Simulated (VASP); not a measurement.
# 1T-SrCl2 monolayer: relaxation and electronic structure, part 2 of 3

Wanted: how 1T-SrCl2 monolayer relaxes, and what it costs to take an electron out.

VASP 6.6.1; PBE with D3(BJ); plane waves and PAW (Cl, Sr_sv).

So far. Step 2 (Relaxing the slab): The run ended after 9 ionic steps, 0.293 eV below its first step, once forces and stress met EDIFFG = -0.02.

### Step 3. Vacuum level and density of states

A static run writes the electrostatic potential without exchange and correlation (LVHAR), which is flat in the vacuum and gives the level to count from. The dipole correction cancels the field that unlike faces would set up across the vacuum.

Contents of INCAR:

```
SYSTEM = SrCl2
PREC = Normal
ENCUT = 350
EDIFF = 1E-06
NELM = 120
ISMEAR = -1
SIGMA = 0.05
LREAL = .FALSE.
ALGO = Fast
GGA = PE
IVDW = 12
NBANDS = 25
LORBIT = 11
LWAVE = .FALSE.
LCHARG = .TRUE.
IDIPOL = 3
LDIPOL = .TRUE.
DIPOL = 0.5 0.5 0.5
LVHAR = .TRUE.
LVACPOTAV = .TRUE.
LELF = .TRUE.
NEDOS = 1500
```

Contents of POSCAR:

```
SrCl2
1.0
    4.3966410825      0.0000000000      0.0000000000
   -2.1983205412      3.8076028687      0.0000000000
    0.0000000000      0.0000000000     21.4708469102
Cl Sr
2 1
Direct
    0.6666666667      0.3333333333      0.4335793307
    0.3333333333      0.6666666667      0.5664206693
    0.0000000000      0.0000000000      0.5000000000
```

Contents of KPOINTS:

```
Automatic mesh
0
Gamma
12 12 1
0 0 0
```

PAW data sets: Cl and Sr_sv (PBE family, release 64).

Command:

```bash
mpirun -np 2 vasp_std
```

What it wrote:

```text
[banner, memory and clock lines left out]
running    2 mpi-ranks, on    1 nodes
 distrk:  each k-point on    2 cores,    1 groups
 distr:  one band on    1 cores,    2 groups

 POSCAR found type information on POSCAR ClSr
 POSCAR found :  2 types and       3 ions
 LDA part: xc-table for (Slater+PW92), standard interpolation
|                                                                             |
|           W    W    AA    RRRRR   N    N  II  N    N   GGGG   !!!           |
|           W    W   A  A   R    R  NN   N  II  NN   N  G    G  !!!           |
|           W    W  A    A  R    R  N N  N  II  N N  N  G       !!!           |
|           W WW W  AAAAAA  RRRRR   N  N N  II  N  N N  G  GGG   !            |
|           WW  WW  A    A  R   R   N   NN  II  N   NN  G    G                |
|           W    W  A    A  R    R  N    N  II  N    N   GGGG   !!!           |
|                                                                             |
|     The number of bands has been changed from the values supplied in        |
|     The orbitals not found in the WAVECAR file will be initialized with     |
|     random numbers, which is usually adequate. For correlated               |
|     calculations, however, you should redo the groundstate calculation.     |
|     I found NBANDS = 25. Now, NBANDS = 26.                                  |
|                                                                             |

 POSCAR, INCAR and KPOINTS ok, starting setup
 FFT: planning ... GRIDC
 FFT: planning ... GRID_SOFT
 FFT: planning ... GRID
 WAVECAR not read
 entering main loop
       N       E                     dE             d eps       ncg     rms          rms(c)
DAV:   1     0.140145406433E+03    0.14015E+03   -0.77750E+03  1140   0.487E+02
DAV:   2     0.623424957831E+01   -0.13391E+03   -0.12946E+03  1426   0.138E+02
DAV:   3    -0.126033431431E+02   -0.18838E+02   -0.18728E+02  1558   0.470E+01
DAV:   4    -0.130198188908E+02   -0.41648E+00   -0.41558E+00  1462   0.707E+00
DAV:   5    -0.130292847169E+02   -0.94658E-02   -0.94644E-02  1462   0.801E-01    0.154E+01
RMM:   6    -0.126373160235E+02    0.39197E+00   -0.59421E-01  1292   0.259E+00    0.949E+00
RMM:   7    -0.126467107638E+02   -0.93947E-02   -0.71313E-01  1415   0.298E+00    0.139E+00
RMM:   8    -0.126281930740E+02    0.18518E-01   -0.75235E-02  1346   0.108E+00    0.312E-01
RMM:   9    -0.126282805477E+02   -0.87474E-04   -0.58385E-03  1502   0.341E-01    0.177E-01
RMM:  10    -0.126284197665E+02   -0.13922E-03   -0.15921E-03  1470   0.141E-01    0.102E-01
RMM:  11    -0.126283824846E+02    0.37282E-04   -0.47983E-04  1482   0.802E-02    0.707E-02
RMM:  12    -0.126285851496E+02   -0.20267E-03   -0.19195E-04  1535   0.414E-02    0.436E-02
RMM:  13    -0.126290176966E+02   -0.43255E-03   -0.16337E-04  1431   0.417E-02    0.520E-02
RMM:  14    -0.126293647515E+02   -0.34705E-03   -0.93838E-05  1492   0.262E-02    0.132E-02
RMM:  15    -0.126296398912E+02   -0.27514E-03   -0.61226E-05  1456   0.217E-02    0.239E-02
RMM:  16    -0.126297676450E+02   -0.12775E-03   -0.16113E-05  1440   0.138E-02    0.125E-02
RMM:  17    -0.126297939194E+02   -0.26274E-04   -0.36109E-06  1415   0.617E-03    0.109E-02
RMM:  18    -0.126298147038E+02   -0.20784E-04   -0.13687E-06  1285   0.401E-03    0.226E-03
RMM:  19    -0.126298263998E+02   -0.11696E-04   -0.56189E-07  1192   0.245E-03    0.156E-03
RMM:  20    -0.126298289926E+02   -0.25928E-05   -0.16137E-07  1123   0.141E-03    0.829E-04
RMM:  21    -0.126298298640E+02   -0.87140E-06   -0.59216E-08  1045   0.988E-04
|                                                                             |
|           W    W    AA    RRRRR   N    N  II  N    N   GGGG   !!!           |
|           W    W   A  A   R    R  NN   N  II  NN   N  G    G  !!!           |
|           W    W  A    A  R    R  N N  N  II  N N  N  G       !!!           |
|           W WW W  AAAAAA  RRRRR   N  N N  II  N  N N  G  GGG   !            |
|           WW  WW  A    A  R   R   N   NN  II  N   NN  G    G                |
|           W    W  A    A  R    R  N    N  II  N    N   GGGG   !!!           |
|                                                                             |
|     Did not find any points to average over, which means that no vacuum     |
|     field-free region was found. Please increase the size of  your cell     |
|     in the dimension of the dipole correction to obtain accurate            |
|     workfunction values.                                                    |
|                                                                             |

   1 F= -.13012039E+02 E0= -.13012039E+02  d E =-.879808E-10
```

The job ended after 23 s (2 MPI ranks of AMD EPYC 9R45, shared host; peak memory 0.36 GiB).

OUTCAR, selected parts (step 3):

```text
  LATTYP: Found a hexagonal cell.
 ALAT       =     4.3966410825
 C/A-ratio  =     4.8834659249

The static configuration has the point symmetry D_3d.

 Found     19 irreducible k-points:

   k-points           NKPTS =     19   k-points in BZ     NKDIM =     19   number of bands    NBANDS=     26

   dimension x,y,z NGX =    20 NGY =   20 NGZ =   98
   dimension x,y,z NGXF=    40 NGYF=   40 NGZF=  196

   ENCUT  =  350.0 eV  25.72 Ry    5.07 a.u.   6.71  6.71 32.75*2*pi/ulx,y,z

   NELECT =      24.0000    total number of electrons

 dipolmoment           0.000000      0.000000     -0.000000 electrons x Angstroem

 E-fermi :  -5.0680

 k-point     1 :       0.0000    0.0000    0.0000
  band No.  band energies     occupation
    ...
      8      -7.1510      2.00000
      9      -7.1510      2.00000
     10      -6.3558      2.00000
     11      -6.3558      2.00000
     12      -6.3096      2.00000
     13      -0.3613      0.00000
     14       0.7345      0.00000
     15       0.7346      0.00000
     16       0.9644      0.00000
     17       1.4751      0.00000
    ...

 k-point     2 :       0.0833    0.0000    0.0000
  band No.  band energies     occupation
    ...
      8      -7.1734      2.00000
      9      -7.1358      2.00000
     10      -6.4282      2.00000
     11      -6.3778      2.00000
     12      -6.2805      2.00000
     13      -0.2170      0.00000
     14       0.6279      0.00000
     15       0.8170      0.00000
     16       0.9935      0.00000
     17       1.4768      0.00000
    ...

 Edisp (eV)   -0.38221

  Total       0.01139     0.01139    -0.06137     0.00000     0.00000     0.00000
  in kB       0.05076     0.05076    -0.27356     0.00000     0.00000     0.00000
  external pressure =       -0.06 kB  Pullay stress =        0.00 kB

  energy-cutoff  :      350.00
  volume of cell :      359.44
      direct lattice vectors                 reciprocal lattice vectors
     4.396641083  0.000000000  0.000000000     0.227446358  0.131316216  0.000000000
    -2.198320541  3.807602869  0.000000000     0.000000000  0.262632432  0.000000000
     0.000000000  0.000000000 21.470846910     0.000000000  0.000000000  0.046574781

 POSITION                                       TOTAL-FORCE (eV/Angst)
 -----------------------------------------------------------------------------------
      2.19832      1.26920      9.30932        -0.000000      0.000000      0.016019
     -0.00000      2.53840     12.16153         0.000000     -0.000000     -0.016019
      0.00000      0.00000     10.73542         0.000000     -0.000000      0.000000
 -----------------------------------------------------------------------------------
    total drift:                                0.000000      0.000000      0.000000

  FREE ENERGIE OF THE ION-ELECTRON SYSTEM (eV)
  ---------------------------------------------------
  free  energy   TOTEN  =       -13.0120389342 eV

  energy  without entropy=      -13.0120389341  energy(sigma->0) =      -13.01203893

 vacuum level on the upper side and lower side of the slab         1.808         1.808

 total charge
# of ion       s       p       d       tot
------------------------------------------
    1        1.592   3.567   0.000   5.159
    2        1.592   3.567   0.000   5.159
    3        2.002   5.775   0.173   7.950
--------------------------------------------------
tot          5.185  12.909   0.173  18.268

[... 2 parts as in an earlier step ...]

[... 6 further parts left out ...]
```

This step gave:

```yaml
electronic_cycles: 21
fermi_energy: -5.068 eV
vacuum_levels: 1.808, 1.808 eV
ionisation_potentials_of_the_upper_and_lower_face: 8.020, 8.020 eV
electron_affinities_of_the_upper_and_lower_face: 2.169, 2.169 eV
least_direct_gap_on_the_k_mesh: 5.948 eV
```

The density of states has structure finer than the step of the table below, so its rows give means over 1 eV, whole bins alone (the curve runs from -12.0 to 13.7 eV). Peaks (eV: height): total -0.9: 11.6, -0.4: 13.1, 7.7: 7.11, 8.9: 7.32; Cl s 7.7: 0.127, 8.1: 0.106, 8.6: 0.116, 8.9: 0.104; Cl p -0.9: 6.59, -0.4: 8.03; Sr s -1.2: 0.108, 6.3: 0.0645, 9.7: 0.295, 10.4: 0.170; Sr p -0.9: 0.198, 10.7: 0.172, 11.2: 0.180, 11.9: 0.191.

Means over bins of 0.098 eV. Density of states against energy, zero at the valence-band top; means over each step; values in states/eV/cell:

```tsv
energy (eV)	total	Cl s	Cl p	Sr s	Sr p	Sr d
-11	9.2e-4	6.4e-4	0	0	1.2e-4	0
-10	0	0	0	0	0	0
-9	0	0	0	0	0	0
-8	0	0	0	0	0	0
-7	0	0	0	0	0	0
-6	0	0	0	0	0	0
-5	0	0	0	0	0	0
-4	0	0	0	0	0	0
-3	0	0	0	0	0	0
-2	0.128	2.8e-4	0.0660	0.00261	1.0e-4	0.00122
-1	7.03	0.0119	3.99	0.0384	0.0767	0.126
0	4.84	0.00269	3.06	8.5e-4	0.0455	0.0387
1	2.0e-5	0	0	0	0	0
2	0	0	0	0	0	0
3	0	0	0	0	0	0
4	0	0	0	0	0	0
5	3.5e-5	0	0	3.5e-6	0	0
6	1.22	0.0232	0.0481	0.0256	0.00111	0.303
7	3.55	0.0459	0.166	0.0215	0.0159	1.03
8	4.49	0.0884	0.148	0.0225	0.0412	1.19
9	6.10	0.0646	0.274	0.0720	0.0302	1.58
10	5.50	0.0137	0.257	0.162	0.0654	0.560
11	5.26	0.00700	0.196	0.0627	0.127	0.215
12	1.86	0.00258	0.0402	0.00359	0.0954	0.0716
13	1.4e-4	0	0	0	3.3e-6	0
```

Zero at the Fermi level. Table of planar average of the electrostatic potential by height:

```tsv
height (Å)	planar average of the electrostatic potential (eV)
0	6.88
1	6.88
2	6.88
3	6.88
4	6.88
5	6.88
6	6.88
7	6.86
8	6.49
9	-1.86
10	-1.13
11	-1.43
12	-4.58
13	5.08
14	6.81
15	6.87
16	6.88
17	6.88
18	6.88
19	6.88
20	6.88
21	6.88
```

Density of states in the PAW spheres, an atom over height of the layer and energy from the Fermi level.

Values in states/eV, 22 rows by 3 columns, each cell a mean:
```
0.00 0.00 0.00
0.00 0.00 0.00
0.00 0.00 0.00
0.03 0.00 0.03
1.53 0.05 1.53
2.96 0.22 2.96
2.54 0.33 2.54
1.65 0.20 1.65
0.32 0.04 0.32
0.00 0.00 0.00
0.00 0.00 0.00
0.00 0.00 0.00
0.00 0.00 0.00
0.00 0.00 0.00
0.00 0.00 0.00
0.00 0.00 0.00
0.00 0.00 0.00
0.00 0.00 0.00
0.00 0.00 0.00
0.00 0.00 0.00
0.00 0.00 0.00
0.00 0.00 0.00
```
Columns: height of the layer (Å) from 9.3 to 12.2; rows upwards: energy from the Fermi level (eV) from -7.9 to 0.5.

ELF in the ca plane at fractional y = 0.000, with atoms of Sr within 0.2 Å of it. It is the smooth field of the valence electrons, not physical close to the nuclei.

Ten even steps from '0' (0.00) to '9' (0.83), each cell a mean:
```
00000000000000000000179879950000000000000000
00000000000000000000038999720000000000000000
00000000000000022122002675201110000000000000
00000000000000021356631000135543110000000000
00000000000000212467763001477764210000000000
00000000000000123578875102688864200000000000
00000000000000002467874101578764333000000000
00000000000000122356641000257642100000000000
00000000000000000133211232013442420000000000
00000000000001000000026999510000000000000000
00000000000000000000059989940000000100000000
00000000000000000000179868961000000000000000
```
Columns run along c (16.0 Å, from fractional 0.09 to 0.84 of the cell), rows up along a (4.4 Å). Atoms in or near the plane, at fractional coordinates: Sr at (0.50, 0.00).

Electrostatic potential energy in the ca plane at fractional y = 0.000, with atoms of Sr within 0.2 Å of it. With pseudopotentials it is smooth inside the atoms' cores, unlike the true potential.

Ten even steps from '0' (-18 eV) to '9' (2 eV), each cell a mean:
```
99999999999999999988630000036899999999999999
99999999999999999998751000157899999999999999
99999999999999999998864223468899999999999999
99999999999999999999887666788999999999999999
99999999999999999999888888888999999999999999
99999999999999999999888888888999999999999999
99999999999999999999888888888999999999999999
99999999999999999999887777788999999999999999
99999999999999999999876444678999999999999999
99999999999999999998752101357899999999999999
99999999999999999998630000046899999999999999
99999999999999999988620000036889999999999999
```
Columns run along c (16.0 Å, from fractional 0.09 to 0.84 of the cell; values clipped at the 3rd and 97th percentile), rows up along a (4.4 Å). Atoms in or near the plane, at fractional coordinates: Sr at (0.50, 0.00).

Valence density in the ca plane at fractional y = 0.000, with atoms of Sr within 0.2 Å of it. It is the smooth field of the valence electrons, not physical close to the nuclei.

Ten steps, logarithmic in the rise over the least value, from '0' (0.0 e/Å³) to '9' (3.2 e/Å³), each cell a mean:
```
00000000000000000000258999852000000000000000
00000000000000000001136888631100000000000000
00000000000000000011224565422110000000000000
00000000000000000112222333222210000000000000
00000000000000000123332222333321000000000000
00000000000000000123433222334321000000000000
00000000000000000123333222333321000000000000
00000000000000000122332222233221000000000000
00000000000000000011223444322110000000000000
00000000000000000001135777531100000000000000
00000000000000000000247999741000000000000000
00000000000000000000258999852000000000000000
```
Columns run along c (16.0 Å, from fractional 0.09 to 0.84 of the cell), rows up along a (4.4 Å). Atoms in or near the plane, at fractional coordinates: Sr at (0.50, 0.00).

The map of layer states is cut here 0.5 eV above the Fermi level, so it leaves out the states above that.

The vacuum level lies 8.02 eV above the highest filled level at the upper face; both faces agree, as the slab has next to no dipole.

The program found no field-free point at its default tolerance, but its printed level agrees with the flat part of the planar average.

### Step 4. The slab in a field, field -0.1

A field across the slab, with the atoms held, gives the electronic response: the dipole changes linearly with the field, and the energy has a linear term from the slab's own dipole and a quadratic one from its polarisability.

Contents of INCAR:

```
SYSTEM = SrCl2
PREC = Normal
ENCUT = 350
EDIFF = 1E-06
NELM = 120
ISMEAR = -1
SIGMA = 0.05
LREAL = .FALSE.
ALGO = Fast
GGA = PE
IVDW = 12
NBANDS = 18
LORBIT = 11
LWAVE = .FALSE.
LCHARG = .FALSE.
KPAR = 2
IDIPOL = 3
LDIPOL = .TRUE.
DIPOL = 0.5 0.5 0.5
EFIELD = -0.1
LVHAR = .TRUE.
```

POSCAR is that of step 3.

KPOINTS is that of step 3.

Command:

```bash
mpirun -np 2 vasp_std
```

What it wrote:

```text
[... set-up lines as in an earlier step ...]
 entering main loop
       N       E                     dE             d eps       ncg     rms          rms(c)
DAV:   1     0.151221626031E+03    0.15122E+03   -0.81404E+03   836   0.707E+02
DAV:   2     0.100259725216E+02   -0.14120E+03   -0.13779E+03   912   0.179E+02
DAV:   3    -0.123956896838E+02   -0.22422E+02   -0.22374E+02  1034   0.694E+01
DAV:   4    -0.130223622743E+02   -0.62667E+00   -0.62563E+00  1086   0.115E+01
DAV:   5    -0.130333809046E+02   -0.11019E-01   -0.11015E-01  1080   0.125E+00    0.154E+01
RMM:   6    -0.126346817738E+02    0.39870E+00   -0.76758E-01   862   0.396E+00    0.935E+00
RMM:   7    -0.126505077045E+02   -0.15826E-01   -0.10737E+00   914   0.469E+00    0.172E+00
RMM:   8    -0.126280311903E+02    0.22477E-01   -0.11801E-01   907   0.185E+00    0.573E-01
RMM:   9    -0.126295161628E+02   -0.14850E-02   -0.10872E-02  1000   0.529E-01    0.250E-01
RMM:  10    -0.126297951125E+02   -0.27895E-03   -0.44940E-03  1034   0.310E-01    0.902E-02
RMM:  11    -0.126299374773E+02   -0.14236E-03   -0.15215E-03  1166   0.159E-01    0.116E-01
RMM:  12    -0.126301831494E+02   -0.24567E-03   -0.73302E-04  1208   0.946E-02    0.449E-02
RMM:  13    -0.126305252218E+02   -0.34207E-03   -0.30990E-04  1079   0.766E-02    0.270E-02
RMM:  14    -0.126309077262E+02   -0.38250E-03   -0.23189E-04  1151   0.561E-02    0.425E-02
RMM:  15    -0.126312381542E+02   -0.33043E-03   -0.80477E-05  1121   0.408E-02    0.133E-02
RMM:  16    -0.126313224764E+02   -0.84322E-04   -0.44990E-05  1133   0.249E-02    0.887E-03
RMM:  17    -0.126314055278E+02   -0.83051E-04   -0.21680E-05  1121   0.192E-02    0.126E-02
RMM:  18    -0.126314243043E+02   -0.18777E-04   -0.10492E-05   959   0.127E-02    0.367E-03
RMM:  19    -0.126314282540E+02   -0.39497E-05   -0.47340E-06   831   0.891E-03    0.411E-03
WARNING in EDDRMM: call to ZHEGV failed, returncode =   8  4      7
RMM:  20    -0.126314332713E+02   -0.50173E-05   -0.29738E-06   816   0.702E-03    0.191E-03
WARNING in EDDRMM: call to ZHEGV failed, returncode =   6  3      8
RMM:  21    -0.126314412812E+02   -0.80099E-05   -0.24157E-06   783   0.618E-03    0.824E-04
RMM:  22    -0.126314419104E+02   -0.62919E-06   -0.55293E-07   662   0.439E-03
   1 F= -.13013651E+02 E0= -.13013651E+02  d E =-.116896E-10
```

Elapsed: 18 s, on 2 MPI ranks; peak memory 0.41 GiB; 35 s of CPU time.

Parts of OUTCAR (step 4):

```text
The static configuration has the point symmetry D_3d.

 Found     19 irreducible k-points:

   NELECT =      24.0000    total number of electrons

 dipolmoment           0.000000      0.000000     -0.032222 electrons x Angstroem

 E-fermi :  -4.9613

 k-point     1 :       0.0000    0.0000    0.0000
  band No.  band energies     occupation
    ...
      8      -7.1536      2.00000
      9      -7.1535      2.00000
     10      -6.3539      2.00000
     11      -6.3539      2.00000
     12      -6.3081      2.00000
     13      -0.3693      0.00000
     14       0.7342      0.00000
     15       0.7342      0.00000
     16       0.9269      0.00000
     17       1.4090      0.00000
    ...

 k-point     2 :       0.0833    0.0000    0.0000
  band No.  band energies     occupation
    ...
      8      -7.1760      2.00000
      9      -7.1384      2.00000
     10      -6.4262      2.00000
     11      -6.3758      2.00000
     12      -6.2790      2.00000
     13      -0.2260      0.00000
     14       0.6276      0.00000
     15       0.8166      0.00000
     16       0.9622      0.00000
     17       1.4395      0.00000
    ...

 Edisp (eV)   -0.38221

  Total       0.01277     0.01277    -0.06387     0.00000     0.00000    -0.00000
  in kB       0.05691     0.05691    -0.28469     0.00000     0.00000    -0.00000
  external pressure =       -0.06 kB  Pullay stress =        0.00 kB

 POSITION                                       TOTAL-FORCE (eV/Angst)
 -----------------------------------------------------------------------------------
      2.19832      1.26920      9.30932        -0.000000      0.000000     -0.019288
     -0.00000      2.53840     12.16153         0.000000     -0.000000     -0.051331
      0.00000      0.00000     10.73542         0.000000     -0.000000      0.070618
 -----------------------------------------------------------------------------------
    total drift:                               -0.000000     -0.000000     -0.000606

  FREE ENERGIE OF THE ION-ELECTRON SYSTEM (eV)
  ---------------------------------------------------
  free  energy   TOTEN  =       -13.0136509806 eV

  energy  without entropy=      -13.0136509806  energy(sigma->0) =      -13.01365098

 vacuum level on the upper side and lower side of the slab         2.664         0.953

 total charge
# of ion       s       p       d       tot
------------------------------------------
    1        1.592   3.568   0.000   5.160
    2        1.592   3.566   0.000   5.158
    3        2.002   5.775   0.173   7.950
--------------------------------------------------
tot          5.185  12.909   0.173  18.268

[... 8 parts as in an earlier step ...]

[... 5 further parts left out ...]
```

This step gave:

```yaml
electronic_cycles: 22
fermi_energy: -4.961 eV
dipole_moment: 0, 0, -0.03222 e·Å
gap_on_the_k_mesh: 5.842 eV
least_direct_gap_on_the_k_mesh: 5.939 eV
```

Zero at the Fermi level. The planar average of the electrostatic potential by height:

```tsv
height (Å)	planar average of the electrostatic potential (eV)
0.0	6.77
0.5	5.92
1.0	5.97
1.5	6.02
2.0	6.07
2.5	6.12
3.0	6.17
3.5	6.22
4.0	6.27
4.5	6.32
5.0	6.37
5.5	6.42
6.0	6.47
6.5	6.52
7.0	6.55
7.5	6.54
8.0	6.28
8.5	4.70
9.0	-2.02
9.5	-4.65
10.0	-1.26
10.5	-1.61
11.0	-1.53
11.5	-1.34
12.0	-4.65
12.5	-1.52
13.0	5.05
13.5	6.53
14.0	6.86
14.5	6.96
15.0	7.02
15.5	7.07
16.0	7.12
16.5	7.17
17.0	7.22
17.5	7.27
18.0	7.32
18.5	7.37
19.0	7.42
19.5	7.47
20.0	7.52
20.5	7.57
21.0	7.62
```

Force by atom:

```tsv
atom	x (eV/Å)	y (eV/Å)	z (eV/Å)	size
Cl1	0.0000	0.0000	-0.0193	0.0193
Cl2	0.0000	0.0000	-0.0513	0.0513
Sr3	0.0000	0.0000	0.0706	0.0706
```

VASP counts the dipole in electrons times Å, so a positive number points the physical dipole along −c. A positive EFIELD is likewise a physical field along −c.

Energy at zero smearing: -13.01365 eV.

(Continued in part 3 of 3.)

[Lines on the potential files, build, host, timing and source positions are cut from VASP's logs without a mark.]

[Logs are printed without paths, hosts, clocks, repeated set-up lines and the standing remarks that a program may print on its own settings, such as how far it seeks lower states.]

[Hosts, paths, dates, database ids (printed as entryN), source tags and the programs' standing remarks are cut or masked in the printed files.]

[Runs that stopped without an error message from VASP are left out.]

[In band tables of VASP the shares of atoms and orbitals are scaled to a sum of 1 inside the atoms' spheres.]
